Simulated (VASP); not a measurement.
# TePd (Pm-3m) in VASP: a series of runs

The runs below take TePd through single point, relaxation of cell and atoms, with PBEsol.

All numbers are computed with VASP 6.6.1; they aren't measurements. Logs are shortened: lines on timing, memory, paths and dates and some standing lists are left out, and cuts for length are marked.

**1. Starting point**

It takes space group Pm-3m (No. 221, cubic). Conventional cell: a = 3.722 Å, b = 3.722 Å, c = 3.722 Å, α = 90.00°, β = 90.00°, γ = 90.00°. Pd (site symmetry m-3m) is surrounded by 8 Te at 3.22 Å. Around Te (site symmetry m-3m) lie 8 Pd at 3.22 Å.

The cell was built by a generator and needn't be a form met in nature.

**2. Single point, PBEsol**

Contents of INCAR:

```
SYSTEM = TePd
PREC     = Accurate       ! precision mode
ENCUT    = 520            ! plane-wave cutoff, eV
EDIFF    = 1E-7           ! SCF threshold, eV
ISMEAR   = 0              ! smearing method
SIGMA    = 0.1            ! smearing width, eV
LREAL    = .FALSE.        ! projectors in reciprocal space
LASPH    = .TRUE.         ! aspherical terms in the spheres
NELM     = 60             ! most SCF steps
ALGO     = Normal         ! electronic algorithm
ISIF     = 2              ! what is computed and relaxed
LWAVE    = .FALSE.        ! write WAVECAR
LCHARG   = .TRUE.         ! write CHGCAR
GGA      = PS             ! functional
LELF     = .TRUE.         ! ELF
LVHAR    = .TRUE.       
NBANDS   = 15             ! bands
```

Contents of KPOINTS:

```
regular mesh
0
G
  6 6 6
  0 0 0
```

Contents of POSCAR:

```
TePd
1.0
    3.7221800000      0.0000000000      0.0000000000
    0.0000000000      3.7221800000      0.0000000000
    0.0000000000      0.0000000000      3.7221800000
Pd Te
1 1
Direct
    0.0000000000      0.0000000000      0.0000000000
    0.5000000000      0.5000000000      0.5000000000
```

Potentials or basis: VASP PAW PBE potentials, release 64 (Pd, Te).

On the command line:

```
cat potpaw_PBE.64/Pd/POTCAR potpaw_PBE.64/Te/POTCAR > POTCAR
mpirun -np 1 vasp_std > vasp.out
```

OUTCAR:

```text
SYSTEM = TePd
   PREC = Accurate
   ENCUT = 520
   EDIFF = 1E-7
   ISMEAR = 0
   LREAL = .FALSE.
   LASPH = .TRUE.
   NELM = 60
   ISIF = 2
   GGA = PS

 ion  position               nearest neighbor table
   1  0.000  0.000  0.000-   2 3.22   2 3.22   2 3.22   2 3.22   2 3.22   2 3.22   2 3.22   2 3.22

   2  0.500  0.500  0.500-   1 3.22   1 3.22   1 3.22   1 3.22   1 3.22   1 3.22   1 3.22   1 3.22

  LATTYP: Found a simple cubic cell.
 ALAT       =     3.7221800000

  Lattice vectors:

 A1 = (   3.7221800000,   0.0000000000,   0.0000000000)
 A2 = (   0.0000000000,   3.7221800000,   0.0000000000)
 A3 = (   0.0000000000,   0.0000000000,   3.7221800000)

Analysis of symmetry for initial positions (statically):
=====================================================================
 Subroutine PRICEL returns:
 Original cell was already a primitive cell.

 Routine SETGRP: Setting up the symmetry group for a
 simple cubic supercell.

 Subroutine GETGRP returns: Found 48 space group operations
 (whereof 48 operations were pure point group operations)
 out of a pool of 48 trial point group operations.

The static configuration has the point symmetry O_h .

Analysis of symmetry for dynamics (positions and initial velocities):
=====================================================================
 Subroutine PRICEL returns:
 Original cell was already a primitive cell.

 Routine SETGRP: Setting up the symmetry group for a
 simple cubic supercell.

 Subroutine GETGRP returns: Found 48 space group operations
 (whereof 48 operations were pure point group operations)
 out of a pool of 48 trial point group operations.

The dynamic configuration has the point symmetry O_h .

 Subroutine INISYM returns: Found 48 space group operations
 (whereof 48 operations are pure point group operations),
 and found     1 'primitive' translations

----------------------------------------------------------------------------------------

                                     Primitive cell

  volume of cell :      51.5694

  direct lattice vectors                    reciprocal lattice vectors
     3.722180000  0.000000000  0.000000000     0.268659764  0.000000000  0.000000000
     0.000000000  3.722180000  0.000000000     0.000000000  0.268659764  0.000000000
     0.000000000  0.000000000  3.722180000     0.000000000  0.000000000  0.268659764

  length of vectors
     3.722180000  3.722180000  3.722180000     0.268659764  0.268659764  0.268659764

  position of ions in fractional coordinates (direct lattice)
     0.000000000  0.000000000  0.000000000
     0.500000000  0.500000000  0.500000000

  ion indices of the primitive-cell ions
   primitive index   ion index
                 1           1
                 2           2

----------------------------------------------------------------------------------------

 KPOINTS: regular mesh

Automatic generation of k-mesh.
 Grid dimensions read from file:
 generate k-points for:    6    6    6

 Generating k-lattice:

  Cartesian coordinates                     Fractional coordinates (reciprocal lattice)
     0.044776627  0.000000000  0.000000000     0.166666667  0.000000000  0.000000000
     0.000000000  0.044776627  0.000000000     0.000000000  0.166666667  0.000000000
     0.000000000  0.000000000  0.044776627     0.000000000  0.000000000  0.166666667

  Length of vectors
     0.044776627  0.044776627  0.044776627

  Shift w.r.t. Gamma in fractional coordinates (k-lattice)
     0.000000000  0.000000000  0.000000000

 Subroutine IBZKPT returns following result:
 ===========================================

 Found     20 irreducible k-points:

 Following reciprocal coordinates:
            Coordinates               Weight
  0.000000  0.000000  0.000000      1.000000
  0.166667  0.000000  0.000000      6.000000
  0.333333  0.000000  0.000000      6.000000
  0.500000  0.000000  0.000000      3.000000
  0.166667  0.166667  0.000000     12.000000
  0.333333  0.166667  0.000000     24.000000
[... 12 lines left out ...]
  0.500000  0.500000  0.333333      6.000000
  0.500000  0.500000  0.500000      1.000000
   k-points           NKPTS =     20   k-points in BZ     NKDIM =     20   number of bands    NBANDS=     15
   number of dos      NEDOS =    301   number of ions     NIONS =      2
   total plane-waves  NPLWV =  21952
   dimension x,y,z NGX =    28 NGY =   28 NGZ =   28
   dimension x,y,z NGXF=    56 NGYF=   56 NGZF=   56
   ions per type =               1   1
   NGX,Y,Z   is equivalent  to a cutoff of  12.51, 12.51, 12.51 a.u.
   NGXF,Y,Z  is equivalent  to a cutoff of  25.01, 25.01, 25.01 a.u.
 SYSTEM =  TePd
   PREC   = accura    normal or accurate (medium, high low for compatibility)
   ISTART =      0    job   : 0-new  1-cont  2-samecut
   ICHARG =      2    charge: 1-file 2-atom 10-const
   ISPIN  =      1    spin polarized calculation?
   LNONCOLLINEAR =      F non collinear calculations
   LSORBIT =      F    spin-orbit coupling
   LASPH  =      T    aspherical Exc in radial PAW
   ENCUT  =  520.0 eV  38.22 Ry    6.18 a.u.   6.92  6.92  6.92*2*pi/ulx,y,z
   NELM   =     60;   NELMIN=  2; NELMDL= -5     # of ELM steps
   EDIFF  = 0.1E-06   stopping-criterion for ELM
   LREAL  =      F    real-space projection
   EDIFFG = 0.1E-05   stopping-criterion for IOM
   NSW    =      0    number of steps for IOM
   IBRION =     -1    ionic relax: 0-MD 1-quasi-New 2-CG
   NFREE  =      0    steps in history (QN), initial steepest desc. (CG)
   ISIF   =      2    stress and relaxation
   ISYM   =      2    0-nonsym 1-usesym 2-fastsym
   POTIM  = 0.5000    time-step for ionic-motion
   TEBEG  =    0.0;   TEEND  =   0.0 temperature during run
   PSTRESS=    0.0 pullay stress
   NELECT =      16.0000    total number of electrons
   NUPDOWN=      -1.0000    fix difference up-down
   EMIN   =  10.00;   EMAX   =-10.00  energy-range for DOS
   EFERMI =   0.00;   METHOD = LEGACY
   ISMEAR =     0;   SIGMA  =   0.10  broadening in eV -4-tet -1-fermi 0-gaus
   EFERMI_NEDOS =   21; number of points for ismear=-14 and -15
   IALGO  =     38    algorithm
   IMIX   =      4    mixing-type and parameters
     AMIX     =   0.40;   BMIX     =  1.00
     AMIX_MAG =   1.60;   BMIX_MAG =  1.00
  volume/ion in A,a.u.               =      25.78       174.00
  Fermi-wavevector in a.u.,A,eV,Ry     =   1.108283  2.094352 16.711925  1.228292
  Thomas-Fermi vector in A             =   2.244808
   LORBIT       =      0    0 simple, 1 ext, 2 COOP (PROOUT), +10 PAW based schemes
   GGA     = PS    functional components
   LHFCALC =     F    Hartree Fock is set to
   AEXX    =    0.0000 exact exchange contribution
   IVDW    =     0    specifies the selected vdW correction
   LEPSILON=     F    determine dielectric tensor
   LRPA    =     F    only Hartree local field effects (RPA)
 non-spin polarized calculation
 Gauss-broadening in eV      SIGMA  =   0.10
  energy-cutoff  :      520.00
  volume of cell :       51.57
 maximum number of plane-waves:      1409
 NGX is ok and might be reduce to    28
   NGX = 13   NGY = 13   NGZ = 13

 number of electron      15.9999992 magnetization

 Free energy of the ion-electron system (eV)
  ---------------------------------------------------
  ext. energy  EPLUGINS =         0.00000000
  ---------------------------------------------------
  free energy    TOTEN  =        -8.92249424 eV

  energy without entropy =       -8.91615688  energy(sigma->0) =       -8.91932556

 E-fermi :   6.2865     XC(G=0): -10.4538

 val. band max:        6.2581759014   @ k =   0.1667   0.0000   0.0000
 cond. band min:       6.3100211516   @ k =   0.5000   0.1667   0.0000
 fundamental gap:      0.0518452502
 Fermi energy:         6.2864598881

 k-point     1 :       0.0000    0.0000    0.0000
  band No.  band energies     occupation
      1      -5.9629      2.00000
      2       3.8395      2.00000
      3       3.8395      2.00000
      4       4.6660      2.00000
      5       4.6660      2.00000
      6       4.6660      2.00000
      7       5.6577      2.00000
      8       5.6577      2.00000
      9       5.6577      2.00000
     10       7.3797      0.00000
     11      12.6255      0.00000
     12      12.6255      0.00000
     13      18.0508      0.00000
     14      18.0508      0.00000
     15      18.0508      0.00000

 k-point     2 :       0.1667    0.0000    0.0000
  band No.  band energies     occupation
      1      -5.7754      2.00000
      2       3.2355      2.00000
      3       3.8832      2.00000
      4       4.2857      2.00000
      5       4.2857      2.00000
      6       4.6747      2.00000
      7       4.7432      2.00000
      8       6.2582      1.31084
      9       6.2582      1.31084
     10       8.6163      0.00000
     11      12.5826      0.00000
     12      13.6599      0.00000
     13      16.3069      0.00000
     14      16.3069      0.00000
     15      16.6743      0.00000

 k-point     3 :       0.3333    0.0000    0.0000
  band No.  band energies     occupation
      1      -5.3299      2.00000
      2       1.5213      2.00000
      3       3.8756      2.00000
      4       3.8756      2.00000
      5       3.9736      2.00000
      6       4.6920      2.00000
      7       4.9406      2.00000
      8       7.2249      0.00000
      9       7.2249      0.00000
     10       9.7518      0.00000
     11      12.4847      0.00000
     12      13.3678      0.00000
     13      14.2011      0.00000
     14      14.2011      0.00000
     15      17.7761      0.00000
[... 271 lines left out ...]
 k-point    19 :       0.5000    0.5000    0.3333
  band No.  band energies     occupation
      1      -3.8532      2.00000
      2       2.0518      2.00000
      3       2.0518      2.00000
      4       2.6264      2.00000
      5       4.7796      2.00000
      6       5.0936      2.00000
      7       5.7887      2.00000
      8       5.7887      2.00000
      9       6.7336      0.00000
     10       7.8208      0.00000
     11      10.0245      0.00000
     12      10.0245      0.00000
     13      11.8000      0.00000
     14      19.4825      0.00000
     15      22.6245      0.00000

 k-point    20 :       0.5000    0.5000    0.5000
  band No.  band energies     occupation
      1      -3.6061      2.00000
      2       1.9704      2.00000
      3       1.9704      2.00000
      4       1.9704      2.00000
      5       5.0985      2.00000
      6       5.0985      2.00000
      7       6.6992      0.00000
      8       6.6992      0.00000
      9       6.6992      0.00000
     10       8.6454      0.00000
     11       8.6454      0.00000
     12       8.6454      0.00000
     13      10.0246      0.00000
     14      23.3260      0.00000
     15      23.3260      0.00000

------------------------ aborting loop because EDIFF is reached ----------------------------------------

  FORCE on cell =-STRESS in cart. coord.  units (eV):
  Direction    XX          YY          ZZ          XY          YZ          ZX
  --------------------------------------------------------------------------------------
  -------------------------------------------------------------------------------------
  Total       -5.3217702     -5.3217702     -5.3217702     -0.0000000     -0.0000000      0.0000000
  in kB     -165.3387253   -165.3387253   -165.3387253     -0.0000000     -0.0000000      0.0000000
  external PRESSURE =    -165.3387253 kB  Pullay stress =       0.0000000 kB

 VOLUME and BASIS-vectors are now :
 -----------------------------------------------------------------------------
  energy-cutoff  :      520.00
  volume of cell :       51.57
      direct lattice vectors                 reciprocal lattice vectors
     3.722180000  0.000000000  0.000000000     0.268659764  0.000000000  0.000000000
     0.000000000  3.722180000  0.000000000     0.000000000  0.268659764  0.000000000
     0.000000000  0.000000000  3.722180000     0.000000000  0.000000000  0.268659764

 POSITION                                       TOTAL-FORCE (eV/Angst)
 -----------------------------------------------------------------------------------
      0.00000      0.00000      0.00000         0.000000      0.000000      0.000000
      1.86109      1.86109      1.86109         0.000000      0.000000      0.000000
 -----------------------------------------------------------------------------------
    total drift:                               -0.000000      0.000000     -0.000000

  FREE ENERGIE OF THE ION-ELECTRON SYSTEM (eV)
  ---------------------------------------------------
  free  energy   TOTEN  =        -8.9224942426 eV

  energy  without entropy=       -8.9161568827  energy(sigma->0) =       -8.91932556
```

It took 6.9 s on 1 thread of Intel Xeon 6975P-C (Granite Rapids), shared host; peak memory 0.15 GiB.

Results:

| Item | Value |
| --- | --- |
| Free energy | -8.9225 eV |
| Pressure | -16.5 GPa |
| Band gap on the k mesh | none (metal or under the smearing width) |

Caveat: so large a pressure means that the cell lies far from this level's equilibrium, or that cutoff or potentials fall short; the potentials were made for another functional, which shifts forces and pressure.

**3. Single point, PBEsol**

This run uses another cell than the first one, of 19.52 Å³/atom, 0.757 times its volume.

Contents of INCAR:

```
SYSTEM = TePd
  ALGO = Normal
  EDIFF = 1E-6
  ENCUT = 520
  GGA = PS
  ISIF = 2
  ISMEAR = 0
  LASPH = .TRUE.
  LCHARG = .FALSE.
  LREAL = .FALSE.
  LWAVE = .FALSE.
  NBANDS = 15
  NELM = 100
  PREC = Accurate
  SIGMA = 0.1
```

Contents of KPOINTS:

```
k-points
0
G
  12 12 12
  0 0 0
```

Contents of POSCAR:

```
TePd
1.0
    3.3922816093      0.0000000000      0.0000000000
    0.0000000000      3.3922816093      0.0000000000
    0.0000000000      0.0000000000      3.3922816093
Pd Te
1 1
Direct
    0.0000000000      0.0000000000      0.0000000000
    0.5000000000      0.5000000000      0.5000000000
```

Potentials or basis: VASP PAW PBE potentials, release 64 (Pd, Te).

On the command line:

```
cat potpaw_PBE.64/Pd/POTCAR potpaw_PBE.64/Te/POTCAR > POTCAR
mpirun -np 1 vasp_std > vasp.out
```

It took 21 s on 1 thread of Intel Xeon 6975P-C (Granite Rapids), shared host; peak memory 0.18 GiB.

The run converged. Its results:

| Item | Value |
| --- | --- |
| Free energy | -9.7767 eV |
| Pressure | -0.1 GPa |
| Band gap on the k mesh | none (metal or under the smearing width) |

Levels at points of the mesh, in eV from the Fermi level:
```csv
k point,band 4,band 5,band 6,band 7,band 8,band 9,band 10,band 11,band 12,band 13
"(0.00, 0.00, 0.00)",-2.67,-2.67,-2.67,-1.04,-1.04,-1.04,2.37,6.39,6.39,13.97
"(0.50, 0.00, 0.00)",-4.03,-3.84,-2.63,-1.88,2.33,2.33,5.16,5.48,7.07,7.07
"(0.50, 0.50, 0.00)",-4.00,-3.19,-3.19,-2.13,-2.01,0.53,1.25,8.55,8.55,8.98
"(0.50, 0.50, 0.50)",-6.44,-1.98,-1.98,0.57,0.57,0.57,1.35,1.35,1.35,4.15
```

Caveat: the PAW data sets were made with another functional, which shifts forces and pressure a little.

**4. Relaxation of cell and atoms, PBEsol**

This run uses another cell than the first one, of 19.55 Å³/atom, 0.758 times its volume.

Contents of INCAR:

```
ALGO     = Normal         # electronic algorithm
EDIFF    = 1E-7           # SCF threshold, eV
EDIFFG   = -0.005         # ionic threshold
ENCUT    = 600            # plane-wave cutoff, eV
GGA      = PS             # functional
IBRION   = 2              # ionic algorithm
ISIF     = 3              # what is computed and relaxed
ISMEAR   = 0              # smearing method
LASPH    = True           # aspherical terms in the spheres
LCHARG   = False          # write CHGCAR
LREAL    = False          # projectors in reciprocal space
LWAVE    = False          # write WAVECAR
NELM     = 80             # most SCF steps
NSW      = 100            # ionic steps
PREC     = Accurate       # precision mode
SIGMA    = 0.1            # smearing width, eV
```

Contents of KPOINTS:

```
k-points
0
Gamma
  12 12 12
```

Contents of POSCAR:

```
TePd
1.0
    3.3942659541      0.0000000000      0.0000000000
    0.0000000000      3.3942659541      0.0000000000
    0.0000000000      0.0000000000      3.3942659541
Pd Te
1 1
Direct
    0.0000000000      0.0000000000      0.0000000000
    0.5000000000      0.5000000000      0.5000000000
```

On the command line:

```
cat potpaw_PBE.64/Pd/POTCAR potpaw_PBE.64/Te/POTCAR > POTCAR
mpirun -np 1 vasp_std > vasp.out
```

It took 45 s on 1 thread of Intel Xeon 6975P-C (Granite Rapids), shared host; peak memory 0.2 GiB.

Results (log left out):

- Free energy: -9.7769 eV
- Relaxed volume: 19.52 Å³/atom
- Relaxed cell: a = 3.392 Å, b = 3.392 Å, c = 3.392 Å, α = 90.00°, β = 90.00°, γ = 90.00°
- Space group after relaxing (to 0.05 Å): Pm-3m (No. 221)
- Energy gained by relaxing: 0.0 meV/atom
- Ionic steps: 3
- Pressure after relaxing: 0.0 GPa
- Band gap on the k mesh: none (metal or under the smearing width)

Final structure:
```
CELL_PARAMETERS angstrom
3.39216 0.00000 0.00000
0.00000 3.39216 0.00000
0.00000 0.00000 3.39216
ATOMIC_POSITIONS crystal
Pd 0.00000 0.00000 0.00000
Te 0.50000 0.50000 0.50000
```

Levels at points of the mesh, in eV from the Fermi level:
```
           k point  band 5  band 6  band 7  band 8  band 9  band 10  band 11  band 12
(0.00, 0.00, 0.00)   -2.67   -2.67   -1.04   -1.04   -1.04     2.37     6.39     6.39
(0.50, 0.00, 0.00)   -3.84   -2.63   -1.88    2.33    2.33     5.16     5.48     7.07
(0.50, 0.50, 0.00)   -3.19   -3.19   -2.13   -2.02    0.53     1.25     8.55     8.55
(0.50, 0.50, 0.50)   -1.98   -1.98    0.57    0.57    0.57     1.35     1.35     1.35
```

Caveat: the PAW data sets were made with another functional, which shifts forces and pressure a little. Spin-orbit coupling is left out, which matters for the levels of Te.

**5. Summary**

```csv
task,cell,k mesh,cutoff (eV),gap on the mesh (eV),pressure (GPa)
single point,"Pm-3m, 25.78 Å³/atom",6 × 6 × 6,520,none,-16.5
single point,"Pm-3m, 19.52 Å³/atom",12 × 12 × 12,520,none,-0.1
relaxation of cell and atoms,relaxed,12 × 12 × 12,600,none,0.0
```

Alike in all rows: level PBEsol; potentials or basis VASP PAW PBE potentials, release 64 (Pd, Te); no spin polarisation; smearing gaussian 0.1 eV.

Caveats: the PAW data sets were made with another functional, which shifts forces and pressure a little (some runs); so large a pressure means that the cell lies far from this level's equilibrium, or that cutoff or potentials fall short (some runs); the potentials were made for another functional, which shifts forces and pressure (some runs).

Absolute energies hang on the potentials; compare differences alone.
